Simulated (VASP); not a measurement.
Here is a VASP 6.6.1 calculation.

Contents of INCAR:

```
PREC = Accurate
ENCUT = 520
EDIFF = 1E-6
ISMEAR = -1
SIGMA = 0.1
LREAL = F
LASPH = T
NELM = 60
ALGO = Normal
ISIF = 2
LWAVE = F
LCHARG = F
GGA = RE
NBANDS = 8
```

File KPOINTS:

```
regular mesh
0
Gamma
  14 14 14
```

Contents of POSCAR:

```
Si
1.0
    2.4328866510      0.0000000000      0.0000000000
    0.0000000000      2.4328866510      0.0000000000
    0.0000000000      0.0000000000      2.4328866510
Si
1
Direct
    0.0000000000      0.0000000000      0.0000000000
```

Potentials or basis: VASP PAW PBE potentials, release 64 (Si).

Launch:

```sh
$ cat potpaw_PBE.64/Si/POTCAR > POTCAR
$ mpirun -np 1 vasp_std > vasp.out
```

(1) Predict the band gap on the k mesh.

(2) Estimate the pressure.

Answers

(1) zero (band 2 reaches 17.25 eV, above the bottom of band 3 at 6.67 eV).

(2) 17.0 GPa.

Caveat: the PAW data sets were made with another functional, which shifts forces and pressure a little.

The revPBE single point behind this took 9.6 s (wall time) on one MPI rank of Intel Xeon Platinum 8259CL (Skylake/Cascade Lake). The host was shared, so the time is rough.
